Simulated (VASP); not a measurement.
VASP runs on Be₅Pt (atoms displaced from the space group 216 structure) share one base input (PBEsol GGA, plane waves, VASP's PBE PAW potentials (set 64)) and change the settings named in each case.

POSCAR:
```
Be5Pt
4.2161950
  0.0000000000   0.7071067633   0.7071067633
  0.7071067633   0.0000000000   0.7071067633
  0.7071067633   0.7071067633   0.0000000000
Be Pt
5 1
Cart
  0.3623299908   0.3557998598   0.3698811839
  0.5178772153   0.5361559251   0.8824381279
  0.5342248165   0.8723660992   0.5159065087
  0.8952006979   0.8872118057   0.8740942681
  0.8813385769   0.5246067504   0.5405371586
 -0.0089894483   0.0058407019  -0.0008761053
```

**INCAR**
```
SIGMA  =  0.136   ! width (eV)
ALGO  =  Normal   ! blocked Davidson
ENCUT  =  300
LASPH  =  .True.
LMAXMIX  =  6
LWAVE  =  .False.
NELM  =  100
ISMEAR  =  -1
GGA  =  PS   ! PBEsol
ISIF  =  2
LCHARG  =  .False.
LREAL  =  .False.   ! projection in real space or not
PREC  =  Accurate
EDIFF  =  1E-6
SYSTEM  =  Be5Pt
```

File KPOINTS:
```
Automatic mesh
0
Gamma
5 5 5
0 0 0
```

POTCAR, in this order: Be Pt (PBE.64 set). Program: vasp_std.

| change | E(σ→0) (eV/atom) | pressure (GPa) | largest force (eV/Å) | −TS (eV) |
|---|---|---|---|---|
| base run | -4.9544 | -1.04 | 0.876 | -0.0180 |
| GGA removed, POTCAR Be Pt (LDA.64 set) | -5.2177 | -5.56 | 0.825 | -0.0187 |
| GGA_COMPAT = .FALSE., LNONCOLLINEAR = .TRUE., LSORBIT = .TRUE., MAGMOM = 0.0 0.0 0.0 0.0 0.0 0.0 0.0 0.0 0.0 0.0 0.0 0.0 0.0 0.0 0.0 0.0 0.0 0.0, program vasp_ncl | -5.0122 | -1.15 | 0.875 | -0.0178 |
| KPOINTS 3×3×3 Γ-centred mesh | -4.9719 | -1.20 | 0.892 | -0.0201 |
 Energies of different potentials or functionals have different zeros.  Unless said otherwise, spin-orbit coupling is left out, though it shifts the bands of the heavy elements here. At 300 eV the pressure can carry a Pulay error.

Left out are runs that ran out of time, are held back, or changed the cell or the kind of run, fixed moments of cells without a moment, rows past the twelfth, gaps on odd meshes, pressures of charged cells and columns that move by less than the noise.

The structure comes from a computed database's Be5Pt entry; how it stands against other phases isn't given here. The cell was not relaxed at this level, its atoms were moved at random.
